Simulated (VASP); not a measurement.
Here is the system:

```
W
1.0
   -1.62422     1.62422     1.62422
    1.62422    -1.62422     1.62422
    1.62422     1.62422    -1.62422
W
1
Direct
  0.00000   0.00000   0.00000
```

These are optB88-vdW, VASP's PBE PAW potentials (set 64) (plane waves; VASP) values and carry that method's errors. Run with 520 eV cut-off, 16×16×16 Γ-centred mesh, first-order Methfessel-Paxton smearing of 0.10 eV, potentials W_sv.

Task: The job: W (bcc), 1 atom, optB88-vdW, static run, 520 eV, 16×16×16 Γ-centred mesh. Roughly how much core time does it take on a busy server core?

Result: About 20 core-seconds (one run on a shared machine, a rough figure). It had 145 irreducible k-points, 11 bands, up to 474 plane waves and 11 electronic steps.

The compound is W in the bcc structure. This cell is one point of a volume scan, at 1.06 of the reference volume.
